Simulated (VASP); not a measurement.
Level of theory: LDA (Ceperley-Alder, Perdew-Zunger), VASP's LDA PAW potentials (set 64) (plane waves; VASP).

A VASP calculation is set up with these files.

**POSCAR**
```
GeS
1.0
 10.8939480000   0.0000000000   0.0000000000
  0.0000000000   3.6409730000   0.0000000000
  0.0000000000   0.0000000000   4.5706230000
Ge S
4 4
Cartesian
  9.5022461430   0.9102432500   1.6769158725
  1.3917018570   2.7307297500   2.8937071275
  6.8386758570   2.7307297500   3.9622273725
  4.0552721430   0.9102432500   0.6083956275
  7.1336839688   0.9102432500   2.3529110142
  3.7602640312   2.7307297500   2.2177119858
  9.2072380312   2.7307297500   0.0675995142
  1.6867099688   0.9102432500   4.5030234858
```

KPOINTS:
```
Automatic
0
G
3 7 5
0 0 0
```

### INCAR
```
! general
SYSTEM =GeS
PREC   =Accurate
ENCUT  =300   ! plane-wave cut-off (eV)
LREAL  =.False.
LASPH  =.True.   ! aspherical one-centre terms
NBANDS =44

! electronic loop
EDIFF  =1E-6
NELM   =100
ALGO   =Normal   ! blocked Davidson
LMAXMIX=4   ! l cut-off of mixed one-centre charges

! smearing
ISMEAR =0
SIGMA  =0.01   ! width (eV)

! ions
ISIF   =2   ! forces and stress, cell fixed

! output
LWAVE  =.False.
LCHARG =.False.
```

POTCAR, in this order: Ge_d S (LDA.64 set). Program: vasp_std.

What VASP printed:

### OSZICAR
```
       N       E                     dE             d eps       ncg     rms          rms(c)
DAV:   1     0.754381164663E+03    0.75438E+03   -0.28950E+04  2524   0.280E+03
DAV:   2     0.968186696276E+02   -0.65756E+03   -0.64562E+03  2152   0.746E+02
DAV:   3    -0.337787240649E+02   -0.13060E+03   -0.12687E+03  2576   0.197E+02
DAV:   4    -0.419693847442E+02   -0.81907E+01   -0.81129E+01  2400   0.544E+01
DAV:   5    -0.422992749608E+02   -0.32989E+00   -0.32850E+00  2572   0.101E+01    0.121E+01
DAV:   6    -0.414756643148E+02    0.82361E+00   -0.25711E+00  2852   0.731E+00    0.805E+00
DAV:   7    -0.414235541785E+02    0.52110E-01   -0.58496E-01  2684   0.269E+00    0.165E+00
DAV:   8    -0.414147549993E+02    0.87992E-02   -0.64781E-02  2700   0.174E+00    0.375E-01
DAV:   9    -0.414145570575E+02    0.19794E-03   -0.61844E-03  2348   0.426E-01    0.151E-01
DAV:  10    -0.414145547010E+02    0.23565E-05   -0.88100E-04  2696   0.152E-01    0.645E-02
DAV:  11    -0.414145584952E+02   -0.37942E-05   -0.19758E-04  2884   0.899E-02    0.224E-02
DAV:  12    -0.414145526157E+02    0.58795E-05   -0.29147E-05  2332   0.270E-02    0.112E-02
DAV:  13    -0.414145528701E+02   -0.25436E-06   -0.32994E-06  1880   0.783E-03
   1 F= -.41414553E+02 E0= -.41414553E+02  d E =-.671004E-50
```

File OUTCAR:
```
------------------------ aborting loop because EDIFF is reached ----------------------------------------
  FORCE on cell =-STRESS in cart. coord.  units (eV):
  Direction    XX          YY          ZZ          XY          YZ          ZX
  --------------------------------------------------------------------------------------
  Total       -5.9328478     -6.1071360     -6.0882903      0.0000000      0.0000000      0.0000000
  in kB      -52.4319044    -53.9721872    -53.8056367      0.0000000      0.0000000      0.0000000
  external PRESSURE =     -53.4032428 kB  Pullay stress =       0.0000000 kB
  volume of cell :      181.29
      direct lattice vectors                 reciprocal lattice vectors
    10.893948000  0.000000000  0.000000000     0.091794086  0.000000000  0.000000000
     0.000000000  3.640973000  0.000000000     0.000000000  0.274651858  0.000000000
     0.000000000  0.000000000  4.570623000     0.000000000  0.000000000  0.218788555
  FREE ENERGIE OF THE ION-ELECTRON SYSTEM (eV)
  ---------------------------------------------------
  free  energy   TOTEN  =       -41.4145528701 eV

  energy  without entropy=      -41.4145528701  energy(sigma->0) =      -41.41455287
```
(Selected blocks of OUTCAR.)

At this cut-off the stress carries a Pulay error, which pulls relaxed volumes low.

The structure comes from a computed database's GeS entry, a phase known from measurement. The cell was not relaxed at this level. The run is one of a series of settings (NBANDS = 44 against the base run), some of them coarse on purpose.
